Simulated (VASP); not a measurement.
Calculation: LDA (Ceperley-Alder, Perdew-Zunger), VASP's LDA PAW potentials (set 64) (plane waves; VASP).

The input files of a VASP run:

File POSCAR:
```
Si
1
    5.5380835523     0.0000000000     0.0000000000
    0.0000000000     3.9433652280     0.0000000000
    0.0000000000     0.0000000000     3.7366256918
Si
4
Direct
  0.0000000000   0.0000000000   0.0000000000
  0.2500000000   0.0000000000   0.5000000000
  0.5000000000   0.5000000000   0.5000000000
  0.7500000000   0.5000000000   0.0000000000
```

**KPOINTS**
```
Automatic mesh
0
gamma
 4 6 6
0 0 0
```

INCAR:
```
! general
SYSTEM              = Si
PREC                = Accurate
ENCUT               = 500   ! plane-wave cut-off (eV)
LREAL               = F   ! projection in real space or not
LASPH               = T

! electronic loop
EDIFF               = 1E-6   ! SCF stop (eV)
NELM                = 100   ! most electronic steps
ALGO                = Normal   ! blocked Davidson

! smearing
ISMEAR              = 0   ! Gaussian
SIGMA               = 0.05   ! width (eV)

! ions
IBRION              = 2
NSW                 = 30
ISIF                = 3
EDIFFG              = -0.01   ! ionic stop

! output
LWAVE               = F
LCHARG              = F

! other
LATTICE_CONSTRAINTS = .FALSE. .FALSE. .TRUE.
```

POTCAR, in this order: Si (LDA.64 set). Program: vasp_std.

Output

### OSZICAR
```
       N       E                     dE             d eps       ncg     rms          rms(c)
DAV:   1     0.280736378620E+02    0.28074E+02   -0.58796E+03  1152   0.103E+03
DAV:   2    -0.218517857098E+02   -0.49925E+02   -0.46032E+02  1620   0.141E+02
DAV:   3    -0.241913184269E+02   -0.23395E+01   -0.23093E+01  1484   0.291E+01
DAV:   4    -0.242312421811E+02   -0.39924E-01   -0.39856E-01  1400   0.483E+00
DAV:   5    -0.242321828495E+02   -0.94067E-03   -0.94045E-03  1472   0.669E-01    0.694E+00
DAV:   6    -0.238755720578E+02    0.35661E+00   -0.19013E-01  1324   0.240E+00    0.416E+00
DAV:   7    -0.237142652894E+02    0.16131E+00   -0.36085E-01  1276   0.331E+00    0.314E-01
DAV:   8    -0.237143465278E+02   -0.81238E-04   -0.23486E-02  1304   0.108E+00    0.148E-01
DAV:   9    -0.237143457188E+02    0.80890E-06   -0.99488E-04  1400   0.215E-01    0.872E-02
DAV:  10    -0.237143457874E+02   -0.68586E-07   -0.14071E-04  1344   0.769E-02    0.184E-02
DAV:  11    -0.237143474263E+02   -0.16389E-05   -0.86873E-06  1424   0.209E-02    0.142E-02
DAV:  12    -0.237143473959E+02    0.30356E-07   -0.35190E-07   796   0.477E-03
   1 F= -.23714347E+02 E0= -.23714347E+02  d E =-.237143E+02
       N       E                     dE             d eps       ncg     rms          rms(c)
DAV:   1    -0.237340526135E+02   -0.19705E-01   -0.14733E+00  1280   0.755E+00    0.763E-01
DAV:   2    -0.237317629309E+02    0.22897E-02   -0.92455E-02  1324   0.219E+00    0.394E-01
DAV:   3    -0.237253921145E+02    0.63708E-02   -0.82219E-03  1316   0.656E-01    0.122E-01
DAV:   4    -0.237250149124E+02    0.37720E-03   -0.30300E-03  1332   0.330E-01    0.506E-02
DAV:   5    -0.237249973405E+02    0.17572E-04   -0.18395E-04  1312   0.997E-02    0.240E-02
DAV:   6    -0.237249961477E+02    0.11928E-05   -0.11754E-05  1324   0.240E-02    0.882E-03
DAV:   7    -0.237249956617E+02    0.48601E-06   -0.15382E-06   800   0.934E-03
   2 F= -.23724996E+02 E0= -.23724976E+02  d E =-.106483E-01
       N       E                     dE             d eps       ncg     rms          rms(c)
DAV:   1    -0.237364878990E+02   -0.11492E-01   -0.25737E-01  1256   0.316E+00    0.328E-01
DAV:   2    -0.237360182316E+02    0.46967E-03   -0.15398E-02  1328   0.903E-01    0.157E-01
DAV:   3    -0.237349226698E+02    0.10956E-02   -0.14820E-03  1300   0.274E-01    0.467E-02
DAV:   4    -0.237348678064E+02    0.54863E-04   -0.50138E-04  1320   0.134E-01    0.249E-02
DAV:   5    -0.237348654439E+02    0.23624E-05   -0.25991E-05  1312   0.382E-02    0.135E-02
DAV:   6    -0.237348646924E+02    0.75150E-06   -0.27508E-06  1056   0.109E-02
   3 F= -.23734865E+02 E0= -.23734863E+02  d E =-.205173E-01
       N       E                     dE             d eps       ncg     rms          rms(c)
DAV:   1    -0.237348572697E+02    0.81742E-05   -0.18471E-04  1284   0.846E-02    0.938E-03
DAV:   2    -0.237348567401E+02    0.52958E-06   -0.10872E-05  1292   0.241E-02    0.483E-03
DAV:   3    -0.237348558640E+02    0.87609E-06   -0.11731E-06   688   0.790E-03
   4 F= -.23734856E+02 E0= -.23734854E+02  d E =-.205085E-01
       N       E                     dE             d eps       ncg     rms          rms(c)
DAV:   1    -0.237349890561E+02   -0.13232E-03   -0.12315E-03  1204   0.224E-01    0.252E-02
DAV:   2    -0.237349650300E+02    0.24026E-04   -0.59167E-05  1392   0.513E-02    0.152E-02
DAV:   3    -0.237349556332E+02    0.93968E-05   -0.23028E-05  1296   0.291E-02    0.344E-03
DAV:   4    -0.237349556088E+02    0.24389E-07   -0.24563E-06  1048   0.108E-02
   5 F= -.23734956E+02 E0= -.23734952E+02  d E =-.997448E-04
       N       E                     dE             d eps       ncg     rms          rms(c)
DAV:   1    -0.237349670490E+02   -0.11416E-04   -0.15992E-04  1208   0.808E-02    0.884E-03
DAV:   2    -0.237349638770E+02    0.31719E-05   -0.76196E-06  1388   0.183E-02    0.503E-03
DAV:   3    -0.237349625678E+02    0.13092E-05   -0.27399E-06   984   0.103E-02    0.124E-03
DAV:   4    -0.237349625683E+02   -0.44543E-09   -0.44280E-07   612   0.476E-03
   6 F= -.23734963E+02 E0= -.23734957E+02  d E =-.106704E-03
```

OUTCAR:
```
------------------------ aborting loop because EDIFF is reached ----------------------------------------
  FORCE on cell =-STRESS in cart. coord.  units (eV):
  Direction    XX          YY          ZZ          XY          YZ          ZX
  --------------------------------------------------------------------------------------
  Total       -2.6352850     -3.3482739     -0.0373694      0.0000000      0.0000000      0.0000000
  in kB      -51.2027671    -65.0559205     -0.7260767      0.0000000      0.0000000      0.0000000
  external PRESSURE =     -38.9949214 kB  Pullay stress =       0.0000000 kB
  volume of cell :       82.46
      direct lattice vectors                 reciprocal lattice vectors
     5.538083552  0.000000000  0.000000000     0.180567879  0.000000000  0.000000000
     0.000000000  3.943365228  0.000000000     0.000000000  0.253590510  0.000000000
     0.000000000  0.000000000  3.775880434     0.000000000  0.000000000  0.264838895
 POSITION                                       TOTAL-FORCE (eV/Angst)
 -----------------------------------------------------------------------------------
      5.52386      3.94337      0.00000         0.009780     -0.000000      0.000000
      1.39874      0.00000      1.88794        -0.009780      0.000000     -0.000000
      2.75482      1.97168      1.88794         0.009780     -0.000000      0.000000
      4.16779      1.97168      3.77588        -0.009780      0.000000     -0.000000
 -----------------------------------------------------------------------------------
    total drift:                                0.000000      0.000000     -0.000000
  FREE ENERGIE OF THE ION-ELECTRON SYSTEM (eV)
  ---------------------------------------------------
  free  energy   TOTEN  =       -23.7349625683 eV

  energy  without entropy=      -23.7349514806  energy(sigma->0) =      -23.73495702

 reached required accuracy - stopping structural energy minimisation
```
(Selected blocks of OUTCAR.)

CONTCAR:
```
Si
   1.00000000000000
     5.5380835522999998    0.0000000000000000    0.0000000000000000
     0.0000000000000000    3.9433652279999998    0.0000000000000000
     0.0000000000000000    0.0000000000000000    3.7758804337114231
  Si
     4
Direct
     0.9974316191298055    1.0000000000000000    0.0000000000000000
     0.2525683808701946    0.0000000000000000    0.5000000000000000
     0.4974316191298054    0.5000000000000000    0.5000000000000000
     0.7525683808701945    0.5000000000000000    1.0000000000000000
```

The compound is Si in the diamond structure. This cell is a bulk model (no vacuum) of a (110) film, stretched by roughly 3 % along both in-plane axes, which are held fixed while the third relaxes. The held lengths aren't quite in the ratio √2 of the cubic crystal, so the strain differs somewhat between the two axes, and the stresses hold for this fairly coarse k-mesh only. Symmetry was kept, so distortions that lower it aren't found.
